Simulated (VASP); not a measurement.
# Tl12O (a cell with a defect) in VASP: further runs, part 2 of 2

VASP 6.6.1. The steps go on from the part before.

## Step 5: Single point, PBE+D3(BJ)

INCAR

```
ALGO = Normal ; EDIFF = 1E-6
ENCUT = 520 ; GGA = PE
ISIF = 2 ; ISMEAR = -1
IVDW = 12 ; LASPH = T
LCHARG = T ; LELF = T
LREAL = F ; LVHAR = T
LWAVE = F ; NBANDS = 93
NELM = 80 ; PREC = Accurate
SIGMA = 0.1
```

KPOINTS

```
k-points
0
Gamma
  2 1 2
```

POSCAR

```
Tl12O
1.0
    6.9200000000      0.0000000000      0.0000000000
   -5.1900000000      8.9893440000      0.0000000000
    0.0000000000      0.0000000000      5.5325400000
Tl O
12 1
Direct
    0.0573734530      0.0133380144     -0.0511519121
    0.2257447266      0.2913783253      0.4935707650
    0.0351429832      0.3207686790     -0.0019882369
    0.1102765668      0.5364573878      0.5941574756
   -0.2762277543      0.6089988324     -0.2081322503
    0.3404680669      0.9045932606      0.5508139119
    0.3760022464     -0.0468332283      0.0242203400
    0.7390638870      0.2110832559      0.4764538530
    0.5598225224      0.2831352321     -0.0496878468
    0.6599159970      0.5727781694      0.2970245132
    0.3711554200      0.6719066486      0.1349651336
    0.7790175863      0.8888635255      0.4848044479
    0.2144738613      0.0424391368      0.3479776016
```

Potentials or basis: VASP PAW PBE potentials, release 64 (Tl_d, O).

Command:

```
cat potpaw_PBE.64/Tl_d/POTCAR potpaw_PBE.64/O/POTCAR > POTCAR
mpirun -np 1 vasp_std > vasp.out
```

OUTCAR:

```text
EDIFF = 1E-6
   ENCUT = 520
   GGA = PE
   ISIF = 2
   ISMEAR = -1
   IVDW = 12
   LASPH = T
   LREAL = F
   NELM = 80
   PREC = Accurate
 IVDW          = 12

 ion  position               nearest neighbor table
   1  0.057  0.013  0.949-  13 2.41   7 2.61  12 3.08   9 3.19   3 3.28  12 3.42   6 3.49   2 3.56
                             5 3.74   2 3.93
   2  0.226  0.291  0.494-  13 2.67   8 3.04   4 3.07   3 3.12  10 3.16   3 3.17   9 3.45   1 3.56
                            12 3.75   5 3.76   9 3.82   1 3.93   8 4.04  11 4.07
   3  0.035  0.321  0.998-   4 3.02   2 3.12   9 3.12   2 3.17   8 3.19   1 3.28  11 3.28   8 3.39
                             9 3.85   4 3.87  10 4.12
   4  0.110  0.536  0.594-   3 3.02  11 3.03   2 3.07   8 3.12   5 3.31   6 3.33  11 3.41  10 3.71
                             3 3.87   9 3.91  10 3.98   5 4.07
   5  0.724  0.609  0.792-  10 2.77  10 2.83   9 3.11  12 3.22   4 3.31  11 3.40   1 3.74   2 3.76
                             6 4.04   4 4.07
[... 593 lines left out ...]

------------------------ aborting loop because EDIFF is reached ----------------------------------------

 Edisp (eV)   -4.31814

 E8    (eV) :    -2.2400

  FORCE on cell =-STRESS in cart. coord.  units (eV):
  Direction    XX          YY          ZZ          XY          YZ          ZX
  --------------------------------------------------------------------------------------
  -------------------------------------------------------------------------------------
  Total      14.96106    11.51036    25.77383    -7.02921    -0.45885     1.44549
  in kB      69.64888    53.58469   119.98607   -32.72340    -2.13609     6.72925
  external pressure =       81.07 kB  Pullay stress =        0.00 kB

 VOLUME and BASIS-vectors are now :
 -----------------------------------------------------------------------------
  energy-cutoff  :      520.00
  volume of cell :      344.16
      direct lattice vectors                 reciprocal lattice vectors
     6.920000000  0.000000000  0.000000000     0.144508671  0.083432117  0.000000000
    -5.190000000  8.989344000  0.000000000     0.000000000  0.111242823  0.000000000
     0.000000000  0.000000000  5.532540000     0.000000000  0.000000000  0.180748806

 POSITION                                       TOTAL-FORCE (eV/Angst)
 -----------------------------------------------------------------------------------
      0.32780      0.11990      5.24954        -2.974033      0.668187     -0.320025
      0.04990      2.61930      2.73070         1.362997     -0.780869     -0.197362
     -1.42160      2.88350      5.52154         0.210026     -0.395397      0.303285
     -2.02110      4.82240      3.28720        -0.533566      0.697409      0.067374
      1.84780      5.47450      4.38104        -0.005366      0.547716      0.387521
     -2.33880      8.13170      3.04740        -0.451134     -1.052432     -1.317004
     -2.34500      8.56834      0.13400         2.956994     -0.298445      1.830310
      4.01880      1.89750      2.63600        -0.296541     -0.370620     -0.323880
      2.40450      2.54520      5.25764        -0.306387      0.464430      0.261860
      1.59390      5.14890      1.64330         1.295528     -0.870599     -0.141152
     -0.91880      6.04000      0.74670        -0.726251      0.481260     -1.057965
      0.77760      7.99030      2.68220         0.511550      0.683700     -0.004444
      1.26390      0.38150      1.92520        -1.043817      0.225660      0.511481
 -----------------------------------------------------------------------------------
    total drift:                                0.000200     -0.000084      0.000383

  FREE ENERGIE OF THE ION-ELECTRON SYSTEM (eV)
  ---------------------------------------------------
  free  energy   TOTEN  =       -33.2315242925 eV

  energy  without entropy=      -33.0320424036  energy(sigma->0) =      -33.13178335
```

OSZICAR:

```text
N       E                     dE             d eps       ncg     rms          rms(c)
DAV:   1     0.105946347489E+04    0.10595E+04   -0.87266E+04   744   0.166E+03
DAV:   2     0.172232336304E+02   -0.10422E+04   -0.10168E+04   796   0.388E+02
DAV:   3    -0.316935427811E+02   -0.48917E+02   -0.47917E+02   811   0.645E+01
DAV:   4    -0.326030653595E+02   -0.90952E+00   -0.90685E+00   800   0.773E+00
DAV:   5    -0.326139199771E+02   -0.10855E-01   -0.10854E-01   798   0.973E-01    0.175E+01
DAV:   6    -0.298508702451E+02    0.27630E+01   -0.19140E+01   889   0.182E+01    0.141E+01
DAV:   7    -0.290546781668E+02    0.79619E+00   -0.85868E+00   856   0.808E+00    0.827E+00
DAV:   8    -0.288974882479E+02    0.15719E+00   -0.15742E+00   777   0.470E+00    0.130E+00
DAV:   9    -0.289201042450E+02   -0.22616E-01   -0.32434E-01   764   0.142E+00    0.643E-01
DAV:  10    -0.289157826993E+02    0.43215E-02   -0.68725E-02   896   0.112E+00    0.473E-01
DAV:  11    -0.289132048083E+02    0.25779E-02   -0.15941E-02   792   0.398E-01    0.167E-01
DAV:  12    -0.289135142107E+02   -0.30940E-03   -0.69003E-03   774   0.193E-01    0.956E-02
DAV:  13    -0.289133682279E+02    0.14598E-03   -0.65761E-04   896   0.927E-02    0.198E-02
DAV:  14    -0.289133839574E+02   -0.15730E-04   -0.13539E-04   774   0.274E-02    0.180E-02
DAV:  15    -0.289133799707E+02    0.39867E-05   -0.14098E-05   592   0.149E-02    0.298E-03
DAV:  16    -0.289133805934E+02   -0.62265E-06   -0.34480E-06   582   0.481E-03
   1 F= -.33231524E+02 E0= -.33131783E+02  d E =-.199482E+00
```

stdout:

```text
POSCAR found type information on POSCAR TlO
 POSCAR found :  2 types and      13 ions
 scaLAPACK will be used
 LDA part: xc-table for (Slater+PW92), standard interpolation
 POSCAR, INCAR and KPOINTS ok, starting setup
 FFT: planning ... GRIDC
 FFT: planning ... GRID_SOFT
 FFT: planning ... GRID
 WAVECAR not read
 entering main loop
```

It took 4.3 min on 1 thread of Intel Xeon Platinum 8259CL at 2.50GHz (Skylake/Cascade Lake), shared host; peak memory 0.45 GiB.

What came out:

```
Free energy                : -33.2315 eV
Pressure                   : 8.1 GPa
Largest force              : 3.490 eV/Å
Band gap on the k mesh     : zero (bands 81 and 82 overlap by 0.08 eV)
Dispersion energy per atom : -0.332 eV
```

Forces in eV/Å, atoms in the order of the input:
```
Tl  -2.974  0.668 -0.320
Tl   1.363 -0.781 -0.197
Tl   0.210 -0.395  0.303
Tl  -0.534  0.697  0.067
Tl  -0.005  0.548  0.388
Tl  -0.451 -1.052 -1.317
Tl   2.957 -0.298  1.830
Tl  -0.297 -0.371 -0.324
Tl  -0.306  0.464  0.262
Tl   1.296 -0.871 -0.141
Tl  -0.726  0.481 -1.058
Tl   0.512  0.684 -0.004
O   -1.044  0.226  0.511
```

Stress tensor (GPa, compression positive):
```
 6.96 -3.27  0.67
-3.27  5.36 -0.21
 0.67 -0.21 12.00
```

Levels at points of the mesh, in eV from the Fermi level:
```tsv
k point	band 79	band 80	band 81	band 82	band 83	band 84
(0.00, 0.00, 0.00)	-1.26	-0.74	-0.43	0.10	0.39	0.47
(0.50, 0.00, 0.00)	-1.24	-0.81	-0.09	0.04	0.11	0.54
(0.00, 0.00, 0.50)	-0.87	-0.73	-0.50	0.15	0.65	0.91
(0.50, 0.00, 0.50)	-0.82	-0.27	0.12	0.85	1.00	1.19
```

Caveat: the k points lie up to 0.63 Å⁻¹ apart; the atoms stand as in a frame of molecular dynamics; spin-orbit coupling is left out, which moves the levels of the heavy elements.

## Step 6: The runs side by side

| cell | gap on the mesh (eV) | pressure (GPa) | largest force (eV/Å) |
| --- | --- | --- | --- |
| as given, atomic positions A | none | 2.8 | 0.07 |
| as given, atomic positions B | none | 4.7 | 1.59 |
| as given, atomic positions C | none | 6.5 | 2.12 |
| as given, atomic positions D | none | 8.1 | 3.49 |

Alike in all rows: task single point; level PBE+D3(BJ); potentials or basis VASP PAW PBE potentials, release 64 (Tl_d, O); no spin polarisation; k mesh 2 × 1 × 2; cutoff (eV) 520; smearing fermi-dirac 0.1 eV.

Caveats: all runs use coarse meshes; spin-orbit coupling is left out, which moves the levels of the heavy elements; the atoms stand as in a frame of molecular dynamics (at least some runs).

Total energies depend on the potentials used, so only differences within one code and one set of settings carry meaning.
